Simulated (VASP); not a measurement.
Given:

```xyz
2
Lattice="1.8258 -3.1624 0.0000 1.8258 3.1624 0.0000 0.0000 0.0000 5.7324" Properties=species:S:1:pos:R:3 pbc="T T T"
Ho     1.9458     1.1041     1.4331
Ho     1.8258    -1.0541     4.2993
```

Level of theory: PBE GGA, VASP's PBE PAW potentials (set 64) (plane waves; VASP). Numerical set-up: 400 eV cut-off, 9×9×5 Γ-centred mesh, first-order Methfessel-Paxton smearing of 0.10 eV, potentials Ho_3.

The 4f electrons are frozen in the core of the lanthanide potential, so 4f levels, which can set the real gap, and their magnetism are missing.

Task: The ions are relaxed. What does this cell relax into?

Result: 
```xyz
2
Lattice="1.8258 -3.1624 0.0000 1.8258 3.1624 0.0000 0.0000 0.0000 5.7324" Properties=species:S:1:pos:R:3 pbc="T T T"
Ho     1.8863     1.0771     1.4331
Ho     1.8853    -1.0271     4.2993
```
Space group P6_3/mmc (194), at a tolerance of 0.03 Å.

Task: How much energy does the relaxation gain?

Result: The energy (σ→0) changes by -6.2 meV/atom, in 5 ionic steps.

The compound is Ho in the hcp structure. In the starting cell atoms are displaced from their ideal sites. This run relaxes the ions in a fixed cell. Symmetry was kept, so distortions that lower it aren't found.
